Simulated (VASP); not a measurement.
# Na3TeI (Pm-3m) in VASP: single point with PBEsol

Aim: the single point of Na3TeI with PBEsol.

All numbers are computed with VASP 6.6.1; they aren't measurements. Logs are shortened: lines on timing, memory, paths and dates and some standing lists are left out, and cuts for length are marked.

## 1. The cell of the first run

The structure is cubic, space group Pm-3m (No. 221). The conventional cell has a = 6.137 Å, b = 6.137 Å, c = 6.137 Å, α = 90.00°, β = 90.00°, γ = 90.00°. I (site symmetry m-3m) has 12 Na at 4.34 Å and 8 Te at 5.31 Å within 5.7 Å. Within 4.0 Å of Te (site symmetry m-3m) lie 6 Na at 3.07 Å. Na (site symmetry 4/mmm) has 2 Te at 3.07 Å within 4.0 Å.

## 2. Single point, PBEsol

Input file INCAR:

```
SYSTEM = Na3TeI
PREC = Accurate
ENCUT = 520
EDIFF = 1E-7
ISMEAR = 0
SIGMA = 0.1
LREAL = .False.
LASPH = .True.
NELM = 100
ALGO = Normal
ISIF = 2
LWAVE = .False.
LCHARG = .False.
GGA = PS
NBANDS = 25
```

Input file KPOINTS:

```
regular mesh
0
Gamma
  4 4 4
  0 0 0
```

Input file POSCAR:

```
Na3TeI
1.0
    6.1370000000      0.0000000000      0.0000000000
    0.0000000000      6.1370000000      0.0000000000
    0.0000000000      0.0000000000      6.1370000000
I Te Na
1 1 3
Direct
    0.0000000000      0.0000000000      0.0000000000
    0.5000000000      0.5000000000      0.5000000000
    0.5000000000      0.5000000000      0.0000000000
    0.5000000000      0.0000000000      0.5000000000
    0.0000000000      0.5000000000      0.5000000000
```

Potentials or basis: VASP PAW PBE potentials, release 64 (I, Te, Na_pv).

Launch:

```console
$ cat potpaw_PBE.64/I/POTCAR potpaw_PBE.64/Te/POTCAR potpaw_PBE.64/Na_pv/POTCAR > POTCAR
$ mpirun -np 1 vasp_std > vasp.out
```

OUTCAR:

```text
SYSTEM = Na3TeI
   PREC = Accurate
   ENCUT = 520
   EDIFF = 1E-7
   ISMEAR = 0
   LREAL = .False.
   LASPH = .True.
   NELM = 100
   ISIF = 2
   GGA = PS

 ion  position               nearest neighbor table
   1  0.000  0.000  0.000-
   2  0.500  0.500  0.500-   3 3.07   4 3.07   5 3.07   3 3.07   4 3.07   5 3.07
   3  0.500  0.500  0.000-   2 3.07   2 3.07
   4  0.500  0.000  0.500-   2 3.07   2 3.07
   5  0.000  0.500  0.500-   2 3.07   2 3.07

  LATTYP: Found a simple cubic cell.
 ALAT       =     6.1370000000

  Lattice vectors:

 A1 = (   6.1370000000,   0.0000000000,   0.0000000000)
 A2 = (   0.0000000000,   6.1370000000,   0.0000000000)
 A3 = (   0.0000000000,   0.0000000000,   6.1370000000)

Analysis of symmetry for initial positions (statically):
=====================================================================
 Subroutine PRICEL returns:
 Original cell was already a primitive cell.

 Routine SETGRP: Setting up the symmetry group for a
 simple cubic supercell.

 Subroutine GETGRP returns: Found 48 space group operations
 (whereof 48 operations were pure point group operations)
 out of a pool of 48 trial point group operations.

The static configuration has the point symmetry O_h .

Analysis of symmetry for dynamics (positions and initial velocities):
=====================================================================
 Subroutine PRICEL returns:
 Original cell was already a primitive cell.

 Routine SETGRP: Setting up the symmetry group for a
 simple cubic supercell.

 Subroutine GETGRP returns: Found 48 space group operations
 (whereof 48 operations were pure point group operations)
 out of a pool of 48 trial point group operations.

The dynamic configuration has the point symmetry O_h .

 Subroutine INISYM returns: Found 48 space group operations
 (whereof 48 operations are pure point group operations),
 and found     1 'primitive' translations

----------------------------------------------------------------------------------------

                                     Primitive cell

  volume of cell :     231.1364

  direct lattice vectors                    reciprocal lattice vectors
     6.137000000  0.000000000  0.000000000     0.162946065  0.000000000  0.000000000
     0.000000000  6.137000000  0.000000000     0.000000000  0.162946065  0.000000000
     0.000000000  0.000000000  6.137000000     0.000000000  0.000000000  0.162946065

  length of vectors
     6.137000000  6.137000000  6.137000000     0.162946065  0.162946065  0.162946065

  position of ions in fractional coordinates (direct lattice)
     0.000000000  0.000000000  0.000000000
     0.500000000  0.500000000  0.500000000
     0.500000000  0.500000000  0.000000000
     0.500000000  0.000000000  0.500000000
     0.000000000  0.500000000  0.500000000

  ion indices of the primitive-cell ions
   primitive index   ion index
                 1           1
                 2           2
                 3           3
                 4           4
                 5           5

----------------------------------------------------------------------------------------

 KPOINTS: regular mesh

Automatic generation of k-mesh.
 Grid dimensions read from file:
 generate k-points for:    4    4    4

 Generating k-lattice:

  Cartesian coordinates                     Fractional coordinates (reciprocal lattice)
     0.040736516  0.000000000  0.000000000     0.250000000  0.000000000  0.000000000
     0.000000000  0.040736516  0.000000000     0.000000000  0.250000000  0.000000000
     0.000000000  0.000000000  0.040736516     0.000000000  0.000000000  0.250000000

  Length of vectors
     0.040736516  0.040736516  0.040736516

  Shift w.r.t. Gamma in fractional coordinates (k-lattice)
     0.000000000  0.000000000  0.000000000

 Subroutine IBZKPT returns following result:
 ===========================================

 Found     10 irreducible k-points:

 Following reciprocal coordinates:
            Coordinates               Weight
  0.000000  0.000000  0.000000      1.000000
  0.250000  0.000000  0.000000      6.000000
  0.500000  0.000000  0.000000      3.000000
  0.250000  0.250000  0.000000     12.000000
  0.500000  0.250000  0.000000     12.000000
  0.500000  0.500000  0.000000      3.000000
  0.250000  0.250000  0.250000      8.000000
  0.500000  0.250000  0.250000     12.000000
  0.500000  0.500000  0.250000      6.000000
  0.500000  0.500000  0.500000      1.000000
   k-points           NKPTS =     10   k-points in BZ     NKDIM =     10   number of bands    NBANDS=     25
   number of dos      NEDOS =    301   number of ions     NIONS =      5
   total plane-waves  NPLWV = 110592
   dimension x,y,z NGX =    48 NGY =   48 NGZ =   48
   dimension x,y,z NGXF=    96 NGYF=   96 NGZF=   96
   ions per type =               1   1   3
   NGX,Y,Z   is equivalent  to a cutoff of  13.00, 13.00, 13.00 a.u.
   NGXF,Y,Z  is equivalent  to a cutoff of  26.01, 26.01, 26.01 a.u.
 SYSTEM =  Na3TeI
   PREC   = accura    normal or accurate (medium, high low for compatibility)
   ISTART =      0    job   : 0-new  1-cont  2-samecut
   ICHARG =      2    charge: 1-file 2-atom 10-const
   ISPIN  =      1    spin polarized calculation?
   LNONCOLLINEAR =      F non collinear calculations
   LSORBIT =      F    spin-orbit coupling
   LASPH  =      T    aspherical Exc in radial PAW
   ENCUT  =  520.0 eV  38.22 Ry    6.18 a.u.  11.41 11.41 11.41*2*pi/ulx,y,z
   NELM   =    100;   NELMIN=  2; NELMDL= -5     # of ELM steps
   EDIFF  = 0.1E-06   stopping-criterion for ELM
   LREAL  =      F    real-space projection
   EDIFFG = 0.1E-05   stopping-criterion for IOM
   NSW    =      0    number of steps for IOM
   IBRION =     -1    ionic relax: 0-MD 1-quasi-New 2-CG
   NFREE  =      0    steps in history (QN), initial steepest desc. (CG)
   ISIF   =      2    stress and relaxation
   ISYM   =      2    0-nonsym 1-usesym 2-fastsym
   POTIM  = 0.5000    time-step for ionic-motion
   TEBEG  =    0.0;   TEEND  =   0.0 temperature during run
   PSTRESS=    0.0 pullay stress
   NELECT =      34.0000    total number of electrons
   NUPDOWN=      -1.0000    fix difference up-down
   EMIN   =  10.00;   EMAX   =-10.00  energy-range for DOS
   EFERMI =   0.00;   METHOD = LEGACY
   ISMEAR =     0;   SIGMA  =   0.10  broadening in eV -4-tet -1-fermi 0-gaus
   EFERMI_NEDOS =   21; number of points for ismear=-14 and -15
   IALGO  =     38    algorithm
   IMIX   =      4    mixing-type and parameters
     AMIX     =   0.40;   BMIX     =  1.00
     AMIX_MAG =   1.60;   BMIX_MAG =  1.00
  volume/ion in A,a.u.               =      46.23       311.96
  Fermi-wavevector in a.u.,A,eV,Ry     =   0.864195  1.633091 10.161277  0.746833
  Thomas-Fermi vector in A             =   1.982256
   LORBIT       =      0    0 simple, 1 ext, 2 COOP (PROOUT), +10 PAW based schemes
   GGA     = PS    functional components
   LHFCALC =     F    Hartree Fock is set to
   AEXX    =    0.0000 exact exchange contribution
   IVDW    =     0    specifies the selected vdW correction
   LEPSILON=     F    determine dielectric tensor
   LRPA    =     F    only Hartree local field effects (RPA)
 non-spin polarized calculation
 Gauss-broadening in eV      SIGMA  =   0.10
  energy-cutoff  :      520.00
  volume of cell :      231.14
 maximum number of plane-waves:      6239
 NGX is ok and might be reduce to    48
   NGX = 23   NGY = 23   NGZ = 23

 number of electron      34.0000018 magnetization

 Free energy of the ion-electron system (eV)
  ---------------------------------------------------
  ext. energy  EPLUGINS =         0.00000000
  ---------------------------------------------------
  free energy    TOTEN  =       -13.66149233 eV

  energy without entropy =      -13.66149233  energy(sigma->0) =      -13.66149233

 E-fermi :  -0.3966     XC(G=0):  -6.3310

 val. band max:       -0.9170578698   @ k =   0.0000   0.0000   0.0000
 cond. band min:       1.1709484700   @ k =   0.0000   0.0000   0.0000
 fundamental gap:      2.0880063399
 Fermi energy:        -0.3965940723

 k-point     1 :       0.0000    0.0000    0.0000
  band No.  band energies     occupation
      1     -24.0388      2.00000
      2     -24.0388      2.00000
      3     -24.0388      2.00000
      4     -24.0381      2.00000
      5     -24.0381      2.00000
      6     -24.0381      2.00000
[... 17 lines left out ...]
     24       6.3956      0.00000
     25       6.3956      0.00000

 k-point     2 :       0.2500    0.0000    0.0000
  band No.  band energies     occupation
      1     -24.0388      2.00000
      2     -24.0387      2.00000
      3     -24.0387      2.00000
      4     -24.0382      2.00000
      5     -24.0382      2.00000
      6     -24.0381      2.00000
[... 17 lines left out ...]
     24       5.7514      0.00000
     25       5.8036      0.00000

 k-point     3 :       0.5000    0.0000    0.0000
  band No.  band energies     occupation
      1     -24.0387      2.00000
      2     -24.0385      2.00000
      3     -24.0385      2.00000
      4     -24.0384      2.00000
      5     -24.0384      2.00000
      6     -24.0382      2.00000
[... 17 lines left out ...]
     24       5.5134      0.00000
     25       5.5134      0.00000

 k-point     4 :       0.2500    0.2500    0.0000
  band No.  band energies     occupation
      1     -24.0394      2.00000
      2     -24.0386      2.00000
      3     -24.0385      2.00000
      4     -24.0384      2.00000
      5     -24.0383      2.00000
      6     -24.0375      2.00000
[... 17 lines left out ...]
     24       5.1303      0.00000
     25       6.1608      0.00000

 k-point     5 :       0.5000    0.2500    0.0000
  band No.  band energies     occupation
      1     -24.0397      2.00000
      2     -24.0385      2.00000
      3     -24.0385      2.00000
      4     -24.0384      2.00000
      5     -24.0384      2.00000
      6     -24.0372      2.00000
[... 17 lines left out ...]
     24       5.5569      0.00000
     25       5.6301      0.00000

 k-point     6 :       0.5000    0.5000    0.0000
  band No.  band energies     occupation
      1     -24.0402      2.00000
      2     -24.0384      2.00000
      3     -24.0384      2.00000
      4     -24.0384      2.00000
      5     -24.0384      2.00000
      6     -24.0367      2.00000
[... 17 lines left out ...]
     24       6.4146      0.00000
     25       6.5423      0.00000

 k-point     7 :       0.2500    0.2500    0.2500
  band No.  band energies     occupation
      1     -24.0395      2.00000
      2     -24.0392      2.00000
      3     -24.0392      2.00000
      4     -24.0376      2.00000
      5     -24.0376      2.00000
      6     -24.0374      2.00000
[... 17 lines left out ...]
     24       6.4215      0.00000
     25       6.4215      0.00000

 k-point     8 :       0.5000    0.2500    0.2500
  band No.  band energies     occupation
      1     -24.0397      2.00000
      2     -24.0396      2.00000
      3     -24.0393      2.00000
      4     -24.0376      2.00000
      5     -24.0373      2.00000
      6     -24.0371      2.00000
[... 17 lines left out ...]
     24       6.3498      0.00000
     25       6.3842      0.00000

 k-point     9 :       0.5000    0.5000    0.2500
  band No.  band energies     occupation
      1     -24.0402      2.00000
      2     -24.0397      2.00000
      3     -24.0397      2.00000
      4     -24.0372      2.00000
      5     -24.0372      2.00000
      6     -24.0367      2.00000
[... 17 lines left out ...]
     24       6.4696      0.00000
     25       6.7545      0.00000

 k-point    10 :       0.5000    0.5000    0.5000
  band No.  band energies     occupation
      1     -24.0402      2.00000
      2     -24.0402      2.00000
      3     -24.0402      2.00000
      4     -24.0367      2.00000
      5     -24.0367      2.00000
      6     -24.0367      2.00000
[... 17 lines left out ...]
     24       5.8038      0.00000
     25       5.8865      0.00000

------------------------ aborting loop because EDIFF is reached ----------------------------------------

  FORCE on cell =-STRESS in cart. coord.  units (eV):
  Direction    XX          YY          ZZ          XY          YZ          ZX
  --------------------------------------------------------------------------------------
  -------------------------------------------------------------------------------------
  Total       -2.3781815     -2.3781815     -2.3781815     -0.0000000     -0.0000000      0.0000000
  in kB      -16.4849335    -16.4849335    -16.4849335     -0.0000000     -0.0000000      0.0000000
  external PRESSURE =     -16.4849335 kB  Pullay stress =       0.0000000 kB

 VOLUME and BASIS-vectors are now :
 -----------------------------------------------------------------------------
  energy-cutoff  :      520.00
  volume of cell :      231.14
      direct lattice vectors                 reciprocal lattice vectors
     6.137000000  0.000000000  0.000000000     0.162946065  0.000000000  0.000000000
     0.000000000  6.137000000  0.000000000     0.000000000  0.162946065  0.000000000
     0.000000000  0.000000000  6.137000000     0.000000000  0.000000000  0.162946065

 POSITION                                       TOTAL-FORCE (eV/Angst)
 -----------------------------------------------------------------------------------
      0.00000      0.00000      0.00000         0.000000      0.000000      0.000000
      3.06850      3.06850      3.06850         0.000000      0.000000      0.000000
      3.06850      3.06850      0.00000         0.000000      0.000000      0.000000
      3.06850      0.00000      3.06850         0.000000      0.000000      0.000000
      0.00000      3.06850      3.06850         0.000000      0.000000      0.000000
 -----------------------------------------------------------------------------------
    total drift:                                0.000000      0.000000     -0.000000

  FREE ENERGIE OF THE ION-ELECTRON SYSTEM (eV)
  ---------------------------------------------------
  free  energy   TOTEN  =       -13.6614923255 eV

  energy  without entropy=      -13.6614923255  energy(sigma->0) =      -13.66149233
```

Run time: 50 s. Hardware: 1 thread of Intel Xeon Platinum 8375C at 2.90GHz (Ice Lake), shared host; peak memory 0.33 GiB.

What came out:

| Item | Value |
| --- | --- |
| Free energy | -13.6615 eV |
| Pressure | -1.6 GPa |
| Band gap on the k mesh | 2.09 eV, direct |

Caveat: the PAW data sets were made with another functional, which shifts forces and pressure a little; spin-orbit coupling is left out, which moves the levels of the heavy elements.
